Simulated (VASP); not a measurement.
# GaF: relaxation of cell and atoms with RPBE+D3(BJ)

The system is GaF.

```xyz
2
Lattice="2.8877 0.0000 0.0000 0.0000 2.8877 0.0000 0.0000 0.0000 3.9161" Properties=species:S:1:pos:R:3 pbc="T T T"
Ga    0.0000    0.0000    0.0000
F     1.4438    1.4438    1.9581
```

The cell was built by a generator and needn't be a form met in nature.

- Program: VASP 6.6.1
- Task: relaxation of cell and atoms
- Functional: RPBE
- Dispersion: D3(BJ)
- Potentials or basis: VASP PAW PBE potentials, release 64 (Ga_d, F)
- Cutoff: 600 eV
- k mesh: 9 × 9 × 7
- Occupations: fermi-dirac, width 0.05 eV
- Spin: no spin polarisation
- Further INCAR settings: ALGO = Normal; EDIFF = 1e-06; IBRION = 2; EDIFFG = -0.01; NSW = 40; ISIF = 3

```
Relaxed volume                         : 13.87 Å³/atom
Relaxed cell                           : a = 3.025 Å, b = 3.025 Å, c = 3.032 Å, α = 90.00°, β = 90.00°, γ = 90.00°
Space group after relaxing (to 0.05 Å) : Pm-3m (No. 221)
Energy gained by relaxing              : 159.5 meV/atom
Ionic steps                            : 13
Pressure after relaxing                : 0.0 GPa
Band gap on the k mesh                 : 0.77 eV, indirect (least direct gap 1.74 eV)
Dispersion energy per atom             : -0.755 eV
```

Step by step:
```csv
step,energy change (eV),largest force (eV/Å),pressure (GPa),volume (Å³)
1,0.0000,0.0000,-7.41,32.65
2,-0.2174,0.0000,-4.24,29.17
3,-0.2853,0.0000,1.41,26.58
4,-0.2852,0.0000,1.03,26.70
5,-0.2930,0.0000,0.38,27.07
6,-0.3041,0.0000,-1.42,28.15
7,-0.3107,0.0000,-0.74,27.91
8,-0.3156,0.0000,0.23,27.57
9,-0.3128,0.0000,2.31,26.86
10,-0.3165,0.0000,0.96,27.31
11,-0.3186,0.0000,0.38,27.59
12,-0.3189,0.0000,-0.11,27.80
13,-0.3190,0.0000,0.01,27.74
```

Final structure:
```xyz
2
Lattice="3.0248 0.0000 0.0000 0.0000 3.0248 0.0000 0.0000 0.0000 3.0319" Properties=species:S:1:pos:R:3 pbc="T T T"
Ga    0.0000    0.0000    0.0000
F     1.5124    1.5124    1.5159
```

Levels at points of the mesh, in eV from the valence-band top:
```tsv
k point	band 8	band 9	band 10	band 11	band 12	band 13
(0.00, 0.00, 0.00)	-4.05	-4.03	-4.03	9.28	9.33	9.33
```

Run time: 86 s on 1 thread of Intel(R) Xeon(R) 6975P-C (Granite Rapids), on a shared host, peak memory 0.19 GiB.

Caveat: the volume moved by over 15 % at a fixed basis, so the end points are rough; the PAW data sets were made with another functional, which shifts forces and pressure a little; an odd mesh through Γ misses points on the zone boundary, where band edges often lie. A hybrid or GW would open this gap; RPBE tends to underestimate it.
